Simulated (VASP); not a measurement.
Data:

```yaml
crystal:
  lattice:
    - [2.08252, 3.59367, -0.00647]
    - [2.08252, -3.59367, 0.00647]
    - [0.00000, 0.00705, -5.09006]
  atoms:
    - { symbol: Te, position: [0.32593, 0.67407, 0.71112] }
    - { symbol: Te, position: [0.67407, 0.32593, 0.28888] }
    - { symbol: Au, position: [0.00000, 0.00000, 0.00000] }
```

Computed with PBEsol GGA, VASP's PBE PAW potentials (set 64) (plane waves; VASP). Run with 530 eV cut-off, 8×8×6 Γ-centred mesh, first-order Methfessel-Paxton smearing of 0.10 eV, potentials Te Au.

Tensors are in the Cartesian frame of the cell as typed. Finite-difference elastic constants of metals are sensitive to mesh and smearing; shear constants can be off by tens of GPa.

Give the elastic stiffness tensor with the ions relaxed (GPa, in the frame of the cell).

```
       xx    yy    zz     yz    xz    xy
--  -----  ----  ----  -----  ----  ----
xx    109  55.7  66.3  -15.8   0.0   0.0
yy   55.7   128  63.0   17.2   0.0   0.0
zz   66.3  63.0  95.9    1.4   0.0   0.0
yz  -15.8  17.2   1.4   38.1   0.0   0.0
xz    0.0   0.0   0.0    0.0  25.9  -0.6
xy    0.0   0.0   0.0    0.0  -0.6  16.1
```

Predict the Hill bulk modulus, Hill shear modulus, Young's modulus, Poisson's ratio.

```json
{
 "hill_bulk_modulus": "77.8 GPa",
 "hill_shear_modulus": "23.5 GPa",
 "Young's modulus": "64.2 GPa",
 "Poisson's ratio": "0.363"
}
```

The compound is Te2Au in the sg12 structure. It was relaxed first, which changed the volume by -5 %. The electron count is odd and the run is not spin-polarised, which forces a metal.
